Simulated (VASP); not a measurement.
**Whole or split: adsorption on zinc-blende GaP(110)**

Do small molecules bind whole or split on this face, and how strongly? Model: zinc-blende GaP(110), 2 x 1, eight layers.

Main program and level: VASP 6.6.1; PBE with D3(BJ); plane waves and PAW (Ga_d, P), in the first sound run; inputs show where later runs differ.

## (1) Set-up

The cell holds 32 atoms: 16 Ga and 16 P. Its edges and angles: a = 7.771 Å, b = 5.495 Å, c = 27.598 Å, α = 90.0°, β = 90.0°, γ = 90.0°. It derives from GaP. Vacuum lies along c.

## (2) Relax the state, PBE

State “clean”: the free atoms relax.

Level: PBE with D3(BJ); plane waves and PAW (Ga_d, P).

The input, INCAR:

```
SYSTEM = GaP
PREC = Normal
ENCUT = 400
EDIFF = 1E-05
NELM = 120
ISMEAR = 0
SIGMA = 0.05
LREAL = Auto
ALGO = Fast
GGA = PE
IVDW = 12
NBANDS = 168
LASPH = .TRUE.
LORBIT = 11
LWAVE = .FALSE.
LCHARG = .FALSE.
NCORE = 4
IBRION = 2
NSW = 90
ISIF = 2
EDIFFG = -0.04
POTIM = 0.4
MAXMIX = 40
IDIPOL = 3
LDIPOL = .TRUE.
DIPOL = 0.5 0.5 0.5
ISYM = 0
```

The input, POSCAR:

```
GaP
1.0
    7.7705491530      0.0000000000      0.0000000000
    0.0000000000      5.4946080000      0.0000000000
    0.0000000000      0.0000000000     27.5984610180
Ga P
16 16
Direct
    0.0000000000      0.0000000000      0.2536373310
    0.0000000000      0.0000000000      0.3944159990
    0.0000000000      0.0000000000      0.5351946670
    0.0000000000      0.0000000000      0.6759733350
    0.5000000000      0.0000000000      0.2536373310
    0.5000000000      0.0000000000      0.3944159990
    0.5000000000      0.0000000000      0.5351946670
    0.5000000000      0.0000000000      0.6759733350
    0.2500000000      0.5000000000      0.3240266650
    0.2500000000      0.5000000000      0.4648053330
    0.2500000000      0.5000000000      0.6055840010
    0.2500000000      0.5000000000      0.7463626690
    0.7500000000      0.5000000000      0.3240266650
    0.7500000000      0.5000000000      0.4648053330
    0.7500000000      0.5000000000      0.6055840010
    0.7500000000      0.5000000000      0.7463626690
    0.2500000000      0.2500000000      0.2536373310
    0.2500000000      0.2500000000      0.3944159990
    0.2500000000      0.2500000000      0.5351946670
    0.2500000000      0.2500000000      0.6759733350
    0.7500000000      0.2500000000      0.2536373310
    0.7500000000      0.2500000000      0.3944159990
    0.7500000000      0.2500000000      0.5351946670
    0.7500000000      0.2500000000      0.6759733350
    0.0000000000      0.7500000000      0.3240266650
    0.0000000000      0.7500000000      0.4648053330
    0.0000000000      0.7500000000      0.6055840010
    0.0000000000      0.7500000000      0.7463626690
    0.5000000000      0.7500000000      0.3240266650
    0.5000000000      0.7500000000      0.4648053330
    0.5000000000      0.7500000000      0.6055840010
    0.5000000000      0.7500000000      0.7463626690
```

The input, KPOINTS:

```
Automatic mesh
0
Monkhorst-Pack
2 2 1
0 0 0
```

Potentials, in the order of the species: Ga_d and P (PBE family, release 64).

Launch:

```console
> mpirun -np 4 vasp_std
```

Output:

```text
[banner, memory and clock lines left out]
running    4 mpi-ranks, on    1 nodes
[...]
LDA part: xc-table for (Slater+PW92), standard interpolation
 POSCAR, INCAR and KPOINTS ok, starting setup
[...]
entering main loop
       N       E                     dE             d eps       ncg     rms          rms(c)
DAV:   1     0.280868350926E+04    0.28087E+04   -0.10736E+05   704   0.174E+03
DAV:   2     0.382273523811E+03   -0.24264E+04   -0.23667E+04   760   0.472E+02
DAV:   3    -0.897679977837E+02   -0.47204E+03   -0.44238E+03   792   0.182E+02
DAV:   4    -0.143496889390E+03   -0.53729E+02   -0.52954E+02   864   0.567E+01
[...]
RMM:  20    -0.139681184826E+03   -0.51201E-04   -0.18500E-05   423   0.946E-03    0.637E-03
RMM:  21    -0.139681236490E+03   -0.51664E-04   -0.17332E-05   414   0.875E-03    0.173E-03
RMM:  22    -0.139681244653E+03   -0.81625E-05   -0.49855E-06   396   0.563E-03
   1 F= -.14808329E+03 E0= -.14808329E+03  d E =-.148083E+03
[... from here on, the cycles between the ionic steps are left out ...]
   2 F= -.14895303E+03 E0= -.14895303E+03  d E =-.869734E+00
   3 F= -.14980835E+03 E0= -.14980835E+03  d E =-.172506E+01
   5 F= -.15041480E+03 E0= -.15041480E+03  d E =-.583083E+00
   7 F= -.15080820E+03 E0= -.15080820E+03  d E =-.966530E-01
   9 F= -.15084274E+03 E0= -.15084274E+03  d E =-.345396E-01
  11 F= -.15088428E+03 E0= -.15088428E+03  d E =-.268681E-01
  13 F= -.15089351E+03 E0= -.15089351E+03  d E =-.361018E-01
  15 F= -.15090815E+03 E0= -.15090815E+03  d E =-.146405E-01
  17 F= -.15091641E+03 E0= -.15091641E+03  d E =-.786201E-02
  19 F= -.15091812E+03 E0= -.15091812E+03  d E =-.957007E-02
  21 F= -.15092319E+03 E0= -.15092319E+03  d E =-.451362E-02
  23 F= -.15092328E+03 E0= -.15092328E+03  d E =-.461028E-02
  25 F= -.15092329E+03 E0= -.15092329E+03  d E =-.461819E-02
  27 F= -.15092662E+03 E0= -.15092662E+03  d E =-.332637E-02
  29 F= -.15092659E+03 E0= -.15092659E+03  d E =-.329831E-02
  30 F= -.15092774E+03 E0= -.15092774E+03  d E =-.115238E-02
 trial-energy change:   -0.001152  1 .order   -0.000978   -0.002285    0.000330
 step:   2.7293(harm=  2.6282)  dis= 0.00782  next Energy=  -150.927755 (dE=-0.117E-02)
 reached required accuracy - stopping structural energy minimisation
```

Run time: 17 min. Hardware: 4 MPI ranks of Intel Xeon Platinum 8488C (Sapphire Rapids), shared host; peak memory 1.1 GiB.

Lines that name or quote the potential files are left out of all logs, and their timing lines are given in words.

OUTCAR, selected parts (step 2):

```text
 Edisp (eV)   -8.49271

 Edisp (eV)   -8.49957

  Total     -14.68022    -6.48945    -1.59606     0.00040    -0.01737     0.00217
  in kB     -19.96043    -8.82359    -2.17014     0.00054    -0.02362     0.00295
  external pressure =      -10.32 kB  Pullay stress =        0.00 kB

 POSITION                                       TOTAL-FORCE (eV/Angst)
 -----------------------------------------------------------------------------------
      0.00000      0.32360      7.49208         0.000117     -0.026414      0.018399
      0.00000      5.43873     10.94739         0.000167     -0.006581      0.006014
      0.00000      5.42871     14.77952        -0.000044      0.025525     -0.004295
      7.77055      5.41792     18.68903        -0.001271      0.004805     -0.021865
      3.88527      0.32362      7.49205         0.000012     -0.026630      0.018562
      3.88527      5.43870     10.94735        -0.000082     -0.006589      0.005932
      3.88528      5.42871     14.77953        -0.000010      0.025536     -0.004301
      3.88528      5.41792     18.68904        -0.001040      0.003328     -0.021724
      1.94264      2.67059      8.90953         0.000761      0.003955      0.019167
      1.94264      2.68140     12.81907         0.000047      0.025673      0.000592
      1.94264      2.69146     16.65122        -0.000001     -0.008041     -0.009010
      1.94264      3.07106     20.10654         0.000033     -0.030022     -0.021338
      5.82792      2.67059      8.90954         0.001007      0.005239      0.019254
      5.82791      2.68140     12.81907        -0.000025      0.025704      0.000646
[...]
-----------------------------------------------------------------------------------
    total drift:                                0.000090      0.071548      0.001227

  FREE ENERGIE OF THE ION-ELECTRON SYSTEM (eV)
  ---------------------------------------------------
  free  energy   TOTEN  =      -150.9277403632 eV

  energy  without entropy=     -150.9277403632  energy(sigma->0) =     -150.92774036

 reached required accuracy - stopping structural energy minimisation

[... 3 further parts left out ...]
[key lines of the parts left out:]
E-fermi :   0.0929
```

Read from the output:

- energy(sigma→0) of the program: -150.9277 eV
- ionic steps: 30

## (3) Potential of the state, PBE

State “clean”: a tighter run that also writes the potential.

Level: PBE with D3(BJ); plane waves and PAW (Ga_d, P).

The input, INCAR:

```
SYSTEM = GaP
PREC = Normal
ENCUT = 400
EDIFF = 1E-06
NELM = 120
ISMEAR = 0
SIGMA = 0.05
LREAL = Auto
ALGO = Fast
GGA = PE
IVDW = 12
NBANDS = 168
LASPH = .TRUE.
LORBIT = 11
LWAVE = .FALSE.
LCHARG = .TRUE.
NCORE = 4
IDIPOL = 3
LDIPOL = .TRUE.
DIPOL = 0.5 0.5 0.5
LVHAR = .TRUE.
LVACPOTAV = .TRUE.
NEDOS = 1500
```

The input, POSCAR:

```
GaP
1.0
    7.7705491530      0.0000000000      0.0000000000
    0.0000000000      5.4946080000      0.0000000000
    0.0000000000      0.0000000000     27.5984610180
Ga P
16 16
Direct
    0.0000006004      0.0588932537      0.2714671349
    0.0000004473      0.9898309120      0.3966666449
    0.0000004629      0.9880075727      0.5355198061
    0.9999994686      0.9860437653      0.6771766438
    0.4999995098      0.0588970632      0.2714662040
    0.4999998981      0.9898249779      0.3966653703
    0.5000001640      0.9880074438      0.5355199518
    0.5000004884      0.9860423140      0.6771769121
    0.2500002850      0.4860380869      0.3228270915
    0.2500004720      0.4880055930      0.4644847795
    0.2500008631      0.4898373129      0.6033386218
    0.2500008019      0.5589220114      0.7285384962
    0.7500004568      0.4860388226      0.3228274983
    0.7500001224      0.4880062864      0.4644849278
    0.7499997783      0.4898372823      0.6033384799
    0.7500003247      0.5589218875      0.7285384637
    0.2499995874      0.2655613629      0.2484196378
    0.2500005446      0.2397163215      0.3945612820
    0.2500003987      0.2367640355      0.5341906045
    0.2500005373      0.2351534909      0.6734534576
    0.7500007861      0.2655621213      0.2484193344
    0.7499993299      0.2397142304      0.3945616993
    0.7500001299      0.2367647658      0.5341906131
    0.7499635054      0.2351657540      0.6734523463
    0.0000314326      0.7351807020      0.3265448010
    0.0000006932      0.7367694387      0.4658029585
    0.0000005725      0.7397152358      0.6054333601
    0.0000005306      0.7655604468      0.7515772209
    0.4999975742      0.7351717948      0.3265423845
    0.4999998863      0.7367707291      0.4658027108
    0.5000000560      0.7397158973      0.6054332944
    0.5000002918      0.7655590874      0.7515772684
```

KPOINTS is that of step 2.

Launch:

```console
> mpirun -np 4 vasp_std
```

Output:

```text
[... set-up lines as in an earlier step ...]
 entering main loop
       N       E                     dE             d eps       ncg     rms          rms(c)
DAV:   1     0.284605022097E+04    0.28461E+04   -0.10728E+05   688   0.175E+03
DAV:   2     0.375077915592E+03   -0.24710E+04   -0.24025E+04   776   0.476E+02
DAV:   3    -0.926028266565E+02   -0.46768E+03   -0.43617E+03   784   0.182E+02
DAV:   4    -0.145592362401E+03   -0.52990E+02   -0.52419E+02   872   0.572E+01
[...]
RMM:  25    -0.142428167221E+03   -0.57568E-05   -0.36522E-06   603   0.341E-03    0.276E-03
RMM:  26    -0.142428168568E+03   -0.13467E-05   -0.10262E-06   493   0.288E-03    0.138E-03
RMM:  27    -0.142428169085E+03   -0.51742E-06   -0.27106E-07   480   0.193E-03
 -----------------------------------------------------------------------------
|                                                                             |
|           W    W    AA    RRRRR   N    N  II  N    N   GGGG   !!!           |
|           W    W   A  A   R    R  NN   N  II  NN   N  G    G  !!!           |
|           W    W  A    A  R    R  N N  N  II  N N  N  G       !!!           |
|           W WW W  AAAAAA  RRRRR   N  N N  II  N  N N  G  GGG   !            |
|           WW  WW  A    A  R   R   N   NN  II  N   NN  G    G                |
|           W    W  A    A  R    R  N    N  II  N    N   GGGG   !!!           |
|                                                                             |
|     Did not find any points to average over, which means that no vacuum     |
|     field-free region was found. Please increase the size of  your cell     |
|     in the dimension of the dipole correction to obtain accurate            |
|     workfunction values.                                                    |
|                                                                             |
 -----------------------------------------------------------------------------

   1 F= -.15092774E+03 E0= -.15092774E+03  d E =-.209818E-11
```

Wall time 1.9 min (4 MPI ranks); peak memory 0.98 GiB.

From OUTCAR (step 3):

```text
  LATTYP: Found a simple orthorhombic cell.
 ALAT       =     5.4946080000
 B/A-ratio  =     1.4142135623
 C/A-ratio  =     5.0228261994

 Subroutine GETGRP returns: Found  1 space group operations
 (whereof  1 operations were pure point group operations)

The static configuration has the point symmetry C_1 .

 Found      2 irreducible k-points:

   dimension x,y,z NGX =    40 NGY =   28 NGZ =  140
   dimension x,y,z NGXF=    80 NGYF=   56 NGZF=  280

   ENCUT  =  400.0 eV  29.40 Ry    5.42 a.u.  12.67  8.96 45.01*2*pi/ulx,y,z

   NELECT =     288.0000    total number of electrons

 dipolmoment           0.000000      0.000000     -0.000430 electrons x Angstroem

 E-fermi :   0.0755

 k-point     1 :       0.2500    0.2500    0.0000
  band No.  band energies     occupation
    ...
    140      -0.7079      2.00000
    141      -0.6267      2.00000
    142      -0.5145      2.00000
    143      -0.2107      2.00000
    144      -0.1660      2.00000
    145       1.8260      0.00000
    146       1.8682      0.00000
    147       2.2661      0.00000
    148       2.4107      0.00000
    149       2.5022      0.00000
    ...

 k-point     2 :      -0.2500    0.2500    0.0000
  band No.  band energies     occupation
    ...
    140      -0.7079      2.00000
    141      -0.6268      2.00000
    142      -0.5145      2.00000
    143      -0.2107      2.00000
    144      -0.1660      2.00000
    145       1.8260      0.00000
    146       1.8682      0.00000
    147       2.2661      0.00000
    148       2.4107      0.00000
    149       2.5022      0.00000
    ...

 Edisp (eV)   -8.49957

  Total     -14.58455    -6.40377    -1.49324     0.00047    -0.01701     0.00219
  in kB     -19.83035    -8.70709    -2.03033     0.00065    -0.02313     0.00297
  external pressure =      -10.19 kB  Pullay stress =        0.00 kB

 POSITION                                       TOTAL-FORCE (eV/Angst)
 -----------------------------------------------------------------------------------
      0.00000      0.32360      7.49208         0.000121     -0.025257      0.019211
      0.00000      5.43873     10.94739         0.000171     -0.007355      0.005946
      0.00000      5.42871     14.77952        -0.000044      0.023822     -0.005535
      7.77055      5.41792     18.68903        -0.001260      0.006025     -0.024903
      3.88527      0.32362      7.49205        -0.000003     -0.025463      0.019372
      3.88527      5.43870     10.94735        -0.000072     -0.007388      0.005839
      3.88528      5.42871     14.77953        -0.000012      0.023831     -0.005529
      3.88528      5.41792     18.68904        -0.001037      0.004556     -0.024771
      1.94264      2.67059      8.90953         0.000786      0.005126      0.022254
      1.94264      2.68140     12.81907         0.000036      0.023952      0.001933
      1.94264      2.69146     16.65122         0.000014     -0.008757     -0.008821
      1.94264      3.07106     20.10654         0.000035     -0.028704     -0.022049
      5.82792      2.67059      8.90954         0.001041      0.006424      0.022326
      5.82791      2.68140     12.81907        -0.000018      0.023980      0.001984
      5.82791      2.69146     16.65121        -0.000156     -0.008504     -0.009069
      5.82791      3.07106     20.10654        -0.000193     -0.028457     -0.021892
      1.94263      1.45916      6.85600        -0.000011     -0.001726      0.000369
      1.94264      1.31715     10.88928         0.000063      0.000930     -0.010356
      1.94264      1.30093     14.74284        -0.000007     -0.002113      0.003503
      1.94264      1.29208     18.58628        -0.000348      0.010057      0.031680
      5.82792      1.45916      6.85599         0.000125     -0.001959      0.000646
      5.82791      1.31714     10.88930         0.000036      0.000898     -0.010624
      5.82791      1.30093     14.74284         0.000025     -0.002206      0.003492
      5.82763      1.29214     18.58625         0.002502      0.009266      0.033564
      0.00024      4.03953      9.01213        -0.001994      0.006929     -0.031038
      0.00001      4.04826     12.85544        -0.000047     -0.002736      0.000506
      0.00000      4.06445     16.70903        -0.000112      0.000929      0.013879
      0.00000      4.20645     20.74237        -0.000138     -0.001044      0.001373
      3.88526      4.03948      9.01207         0.000530      0.007481     -0.029049
      3.88527      4.04827     12.85544         0.000020     -0.002837      0.000539
      3.88528      4.06445     16.70903        -0.000023      0.001060      0.013695
      3.88528      4.20645     20.74238        -0.000031     -0.000758      0.001529
 -----------------------------------------------------------------------------------
    total drift:                                0.000029      0.078910      0.002352

  FREE ENERGIE OF THE ION-ELECTRON SYSTEM (eV)
  ---------------------------------------------------
  free  energy   TOTEN  =      -150.9277394613 eV

  energy  without entropy=     -150.9277394613  energy(sigma->0) =     -150.92773946

 vacuum level on the upper side and lower side of the slab         5.467         5.469

 total charge
# of ion       s       p       d       tot
------------------------------------------
    1        0.932   0.719   9.988  11.639
    2        0.864   0.825  10.008  11.697
    3        0.863   0.832  10.009  11.704
    4        0.862   0.811  10.009  11.682
    5        0.932   0.719   9.988  11.639
    6        0.864   0.825  10.008  11.697
    7        0.863   0.832  10.009  11.704
    8        0.862   0.811  10.009  11.682
    9        0.862   0.811  10.009  11.682
   10        0.863   0.832  10.009  11.704
   11        0.864   0.825  10.008  11.696
   12        0.932   0.719   9.988  11.639
   13        0.862   0.811  10.009  11.682
   14        0.863   0.832  10.009  11.704
   15        0.864   0.825  10.008  11.696
   16        0.932   0.719   9.988  11.639
   17        1.071   1.420   0.000   2.491
   18        1.026   1.504   0.000   2.530
   19        1.024   1.511   0.000   2.535
   20        1.028   1.504   0.000   2.532
   21        1.071   1.420   0.000   2.491
   22        1.026   1.504   0.000   2.530
   23        1.024   1.511   0.000   2.535
   24        1.028   1.504   0.000   2.532
   25        1.028   1.504   0.000   2.532
   26        1.024   1.511   0.000   2.535
   27        1.026   1.504   0.000   2.530
   28        1.071   1.420   0.000   2.491
   29        1.028   1.504   0.000   2.532
   30        1.024   1.511   0.000   2.535
   31        1.026   1.504   0.000   2.530
   32        1.071   1.420   0.000   2.491
--------------------------------------------------
tot         30.681  36.503 160.057 227.240

[... 2 parts as in an earlier step ...]

[... 3 further parts left out ...]
```

Read from the output:

- energy(sigma→0) of the program: -150.9277 eV

(Part 1 of 3 ends here.)

[Lines on the potential files, build, host, timing and source positions are cut from VASP's logs without a mark.]

[Logs are printed without paths, hosts, clocks, repeated set-up lines and the standing remarks that a program may print on its own settings, such as how far it seeks lower states.]

[Hosts, paths, dates, database ids (printed as entryN), source tags and the programs' standing remarks are cut or masked in the printed files.]

[In band tables of VASP the shares of atoms and orbitals are scaled to a sum of 1 inside the atoms' spheres.]
